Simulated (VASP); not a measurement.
Input of a VASP 6.6.1 run:

INCAR

```
SYSTEM = Ta7N7O
  ALGO = Normal
  EDIFF = 1E-7
  EDIFFG = -0.02
  ENCUT = 600
  GGA = PE
  IBRION = 2
  ISIF = 3
  ISMEAR = 1
  KPAR = 8
  LASPH = .True.
  LCHARG = .False.
  LREAL = .False.
  LWAVE = .False.
  NELM = 80
  NSW = 60
  PREC = Accurate
  SIGMA = 0.2
```

Contents of KPOINTS:

```
k-points
0
Gamma
  8 8 8
  0 0 0
```

File POSCAR:

```
Ta7N7O
1.0
    0.0000000000      4.4000000000      4.4000000000
    4.4000000000      0.0000000000      4.4000000000
    4.4000000000      4.4000000000      0.0000000000
Ta N O
7 7 1
Direct
    0.0000000000      0.0000000000      0.5000000000
    0.0000000000      0.5000000000      0.0000000000
    1.0000000000      0.5000000000      0.5000000000
    0.5000000000      0.0000000000      0.0000000000
    0.5000000000      1.0000000000      0.5000000000
    0.5000000000      0.5000000000      0.0000000000
    0.5000000000      0.5000000000      0.5000000000
    0.2500000000      0.2500000000      0.7500000000
    0.2500000000      0.7500000000      0.2500000000
    0.2500000000      0.7500000000      0.7500000000
    0.7500000000      0.2500000000      0.2500000000
    0.7500000000      0.2500000000      0.7500000000
    0.7500000000      0.7500000000      0.2500000000
    0.7500000000      0.7500000000      0.7500000000
    0.2500000000      0.2500000000      0.2500000000
```

Potentials or basis: VASP PAW PBE potentials, release 64 (Ta_pv, N, O).

The run is started by

```sh
$ cat potpaw_PBE.64/Ta_pv/POTCAR potpaw_PBE.64/N/POTCAR potpaw_PBE.64/O/POTCAR > POTCAR
$ mpirun -np 8 vasp_std > vasp.out
```

(1) What does it give for the space group after relaxing (to 0.05 Å)?

(2) Predict the band gap on the k mesh.

Results:

(1) F-43m (No. 216).

(2) none (metal or under the smearing width).

Time and hardware: the PBE cell relaxation behind this (15 atoms in its input) took 15 min of wall time on 8 MPI ranks of Intel Xeon Platinum 8559C (Emerald Rapids). The host was shared, so the time is rough.
